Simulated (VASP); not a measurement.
# YP (Pm-3m) in VASP: further runs

YP is run at these levels: PBE+D3(BJ), PBEsol; tasks: single point.

Everything below comes from runs of VASP 6.6.1. Logs are shortened: lines on timing, memory, paths and dates and some standing lists are left out, and cuts for length are marked.

### Step 1. The cell of the first run

The structure is cubic, space group Pm-3m (No. 221). The conventional cell has a = 3.473 Å, b = 3.473 Å, c = 3.473 Å, α = 90.00°, β = 90.00°, γ = 90.00°. Within 4.0 Å of Y (site symmetry m-3m) lie 8 P at 3.01 Å and 6 Y at 3.47 Å. Within 4.0 Å of P (site symmetry m-3m) lie 8 Y at 3.01 Å and 6 P at 3.47 Å.

### Step 2. Single point, PBE+D3(BJ)

File INCAR:

```
SYSTEM = YP
ALGO = Normal
EDIFF = 1E-6
ENCUT = 500
GGA = PE
GGA_COMPAT = .FALSE.
ISIF = 2
ISMEAR = 0
IVDW = 12
LASPH = .TRUE.
LCHARG = .FALSE.
LREAL = .FALSE.
LWAVE = .FALSE.
NBANDS = 15
NELM = 120
PREC = Accurate
SIGMA = 0.05
```

File KPOINTS:

```
k-points
0
G
  10 10 10
  0 0 0
```

File POSCAR:

```
YP
1.0
    3.4732967967      0.0000000000      0.0000000000
    0.0000000000      3.4732967967      0.0000000000
    0.0000000000      0.0000000000      3.4732967967
Y P
1 1
Direct
    0.0000000000      0.0000000000      0.0000000000
    0.5000000000      0.5000000000      0.5000000000
```

Potentials or basis: VASP PAW PBE potentials, release 64 (Y_sv, P).

Run with:

```sh
$ cat potpaw_PBE.64/Y_sv/POTCAR potpaw_PBE.64/P/POTCAR > POTCAR
$ mpirun -np 1 vasp_std > vasp.out
```

OUTCAR:

```text
SYSTEM = YP
   EDIFF = 1E-6
   ENCUT = 500
   GGA = PE
   ISIF = 2
   ISMEAR = 0
   IVDW = 12
   LASPH = .TRUE.
   LREAL = .FALSE.
   NELM = 120
   PREC = Accurate
 IVDW          = 12

 ion  position               nearest neighbor table
   1  0.000  0.000  0.000-   2 3.01   2 3.01   2 3.01   2 3.01   2 3.01   2 3.01   2 3.01   2 3.01

   2  0.500  0.500  0.500-   1 3.01   1 3.01   1 3.01   1 3.01   1 3.01   1 3.01   1 3.01   1 3.01

  LATTYP: Found a simple cubic cell.
 ALAT       =     3.4732967967

  Lattice vectors:

 A1 = (   3.4732967967,   0.0000000000,   0.0000000000)
 A2 = (   0.0000000000,   3.4732967967,   0.0000000000)
 A3 = (   0.0000000000,   0.0000000000,   3.4732967967)

Analysis of symmetry for initial positions (statically):
=====================================================================
 Subroutine PRICEL returns:
 Original cell was already a primitive cell.

 Routine SETGRP: Setting up the symmetry group for a
 simple cubic supercell.

 Subroutine GETGRP returns: Found 48 space group operations
 (whereof 48 operations were pure point group operations)
 out of a pool of 48 trial point group operations.

The static configuration has the point symmetry O_h .

Analysis of symmetry for dynamics (positions and initial velocities):
=====================================================================
 Subroutine PRICEL returns:
 Original cell was already a primitive cell.

 Routine SETGRP: Setting up the symmetry group for a
 simple cubic supercell.

 Subroutine GETGRP returns: Found 48 space group operations
 (whereof 48 operations were pure point group operations)
 out of a pool of 48 trial point group operations.

The dynamic configuration has the point symmetry O_h .

 Subroutine INISYM returns: Found 48 space group operations
 (whereof 48 operations are pure point group operations),
 and found     1 'primitive' translations

----------------------------------------------------------------------------------------

                                     Primitive cell

  volume of cell :      41.9011

  direct lattice vectors                    reciprocal lattice vectors
     3.473296797  0.000000000  0.000000000     0.287910898  0.000000000  0.000000000
     0.000000000  3.473296797  0.000000000     0.000000000  0.287910898  0.000000000
     0.000000000  0.000000000  3.473296797     0.000000000  0.000000000  0.287910898

  length of vectors
     3.473296797  3.473296797  3.473296797     0.287910898  0.287910898  0.287910898

  position of ions in fractional coordinates (direct lattice)
     0.000000000  0.000000000  0.000000000
     0.500000000  0.500000000  0.500000000

[... 90 lines left out ...]
   EFERMI =   0.00;   METHOD = LEGACY
   ISMEAR =     0;   SIGMA  =   0.05  broadening in eV -4-tet -1-fermi 0-gaus
   EFERMI_NEDOS =   21; number of points for ismear=-14 and -15
   IALGO  =     38    algorithm
   IMIX   =      4    mixing-type and parameters
     AMIX     =   0.40;   BMIX     =  1.00
     AMIX_MAG =   1.60;   BMIX_MAG =  1.00
  volume/ion in A,a.u.               =      20.95       141.38
  Fermi-wavevector in a.u.,A,eV,Ry     =   1.187699  2.244425 19.192760  1.410628
  Thomas-Fermi vector in A             =   2.323844
   LORBIT       =      0    0 simple, 1 ext, 2 COOP (PROOUT), +10 PAW based schemes
   GGA     = PE    functional components
   LHFCALC =     F    Hartree Fock is set to
   AEXX    =    0.0000 exact exchange contribution
   IVDW    =    12    specifies the selected vdW correction
   LEPSILON=     F    determine dielectric tensor
   LRPA    =     F    only Hartree local field effects (RPA)
 non-spin polarized calculation
 Gauss-broadening in eV      SIGMA  =   0.05
  energy-cutoff  :      500.00
  volume of cell :       41.90
 maximum number of plane-waves:      1082
 NGX is ok and might be reduce to    28
   NGX = 13   NGY = 13   NGZ = 13

 number of electron      16.0000000 magnetization

 Free energy of the ion-electron system (eV)
  ---------------------------------------------------
  ext. energy  EPLUGINS =         0.00000000
  ---------------------------------------------------
  free energy    TOTEN  =       -14.00191244 eV

  energy without entropy =      -13.99933914  energy(sigma->0) =      -14.00062579

 E-fermi :   5.7287     XC(G=0): -10.5631

 val. band max:        5.7230300992   @ k =   0.1000   0.1000   0.0000
 cond. band min:       5.7290361711   @ k =   0.5000   0.4000   0.1000
 fundamental gap:      0.0060060720
 Fermi energy:         5.7287251882

 k-point     1 :       0.0000    0.0000    0.0000
  band No.  band energies     occupation
      1     -37.0682      2.00000
      2     -16.8806      2.00000
      3     -16.8806      2.00000
      4     -16.8806      2.00000
      5      -5.4534      2.00000
      6       4.9216      2.00000
      7       4.9216      2.00000
      8       5.9437      0.00000
      9       5.9437      0.00000
     10       5.9437      0.00000
     11       9.7549      0.00000
     12       9.7549      0.00000
     13       9.7549      0.00000
     14       9.8997      0.00000
[... 401 lines left out ...]
      2     -17.1751      2.00000
      3     -16.8937      2.00000
      4     -16.8867      2.00000
      5      -4.3873      2.00000
      6       1.9978      2.00000
      7       4.3643      2.00000
      8       4.9143      2.00000
      9       6.2060      0.00000
     10       8.5371      0.00000
     11       9.1160      0.00000
     12      10.6812      0.00000
     13      10.9866      0.00000
     14      13.0181      0.00000
     15      13.0382      0.00000

 [... further k-points ...]

------------------------ aborting loop because EDIFF is reached ----------------------------------------

 Edisp (eV)   -0.85638

 E8    (eV) :    -0.3958

  FORCE on cell =-STRESS in cart. coord.  units (eV):
  Direction    XX          YY          ZZ          XY          YZ          ZX
  --------------------------------------------------------------------------------------
  -------------------------------------------------------------------------------------
  Total      -0.89020    -0.89020    -0.89020     0.00000     0.00000    -0.00000
  in kB     -34.03847   -34.03847   -34.03847     0.00000     0.00000    -0.00000
  external pressure =      -34.04 kB  Pullay stress =        0.00 kB

 VOLUME and BASIS-vectors are now :
 -----------------------------------------------------------------------------
  energy-cutoff  :      500.00
  volume of cell :       41.90
      direct lattice vectors                 reciprocal lattice vectors
     3.473296797  0.000000000  0.000000000     0.287910898  0.000000000  0.000000000
     0.000000000  3.473296797  0.000000000     0.000000000  0.287910898  0.000000000
     0.000000000  0.000000000  3.473296797     0.000000000  0.000000000  0.287910898

 POSITION                                       TOTAL-FORCE (eV/Angst)
 -----------------------------------------------------------------------------------
      0.00000      0.00000      0.00000         0.000000      0.000000      0.000000
      1.73665      1.73665      1.73665         0.000000      0.000000      0.000000
 -----------------------------------------------------------------------------------
    total drift:                               -0.000000      0.000000      0.000000

  FREE ENERGIE OF THE ION-ELECTRON SYSTEM (eV)
  ---------------------------------------------------
  free  energy   TOTEN  =       -14.8582942643 eV

  energy  without entropy=      -14.8557209709  energy(sigma->0) =      -14.85700762
```

stdout:

```text
POSCAR found type information on POSCAR Y P
 POSCAR found :  2 types and       2 ions
 scaLAPACK will be used
 LDA part: xc-table for (Slater+PW92), standard interpolation
 POSCAR, INCAR and KPOINTS ok, starting setup
 FFT: planning ... GRIDC
 FFT: planning ... GRID_SOFT
 FFT: planning ... GRID
 WAVECAR not read
 entering main loop
```

Wall time 17 s (1 thread of Intel Xeon 6975P-C (Granite Rapids), shared host); peak memory 0.2 GiB.

Results:

```yaml
Free_energy: -14.8583 eV
Pressure: -3.4 GPa
Band_gap_on_the_k_mesh: zero (bands 8 and 9 overlap by 0.45 eV)
Dispersion_energy_per_atom: -0.428 eV
```

Caveat: three body term missing; the cell stands under tension; semilocal functionals underestimate gaps, and a narrow one can read as zero.

### Step 3. Single point, PBEsol

File INCAR:

```
PREC = Accurate ; ENCUT = 500
EDIFF = 1E-6 ; ISMEAR = 0
SIGMA = 0.05 ; LREAL = F
LASPH = T ; NELM = 120
ALGO = Normal ; ISIF = 2
LWAVE = F ; LCHARG = T
GGA = PS ; LELF = T
LVHAR = T ; NBANDS = 15
GGA_COMPAT = F
```

File KPOINTS:

```
regular mesh
0
Gamma
  10 10 10
```

POSCAR is that of step 2.

Potentials or basis: VASP PAW PBE potentials, release 64 (Y_sv, P).

Run with:

```sh
$ cat potpaw_PBE.64/Y_sv/POTCAR potpaw_PBE.64/P/POTCAR > POTCAR
$ mpirun -np 1 vasp_std > vasp.out
```

Wall time 15 s (1 thread of Intel Xeon 6975P-C (Granite Rapids), shared host); peak memory 0.19 GiB.

Results (log left out):

```yaml
Free_energy: -14.8587 eV
Pressure: -3.4 GPa
Band_gap_on_the_k_mesh: zero (bands 8 and 9 overlap by 0.45 eV)
```

Levels at points of the mesh, in eV from the Fermi level:
| k point | band 6 | band 7 | band 8 | band 9 | band 10 | band 11 |
| --- | --- | --- | --- | --- | --- | --- |
| (0.00, 0.00, 0.00) | -0.85 | -0.85 | 0.24 | 0.24 | 0.24 | 4.06 |
| (0.50, 0.00, 0.00) | -5.31 | -0.91 | -0.91 | 0.28 | 4.61 | 5.16 |
| (0.50, 0.50, 0.00) | -3.00 | -3.00 | -0.65 | 1.23 | 2.06 | 2.06 |
| (0.50, 0.50, 0.50) | -4.24 | -4.24 | -4.24 | 4.14 | 4.14 | 4.14 |

Caveat: the cell stands under tension; semilocal functionals underestimate gaps, and a narrow one can read as zero; the PAW data sets were made with another functional, which shifts forces and pressure a little.
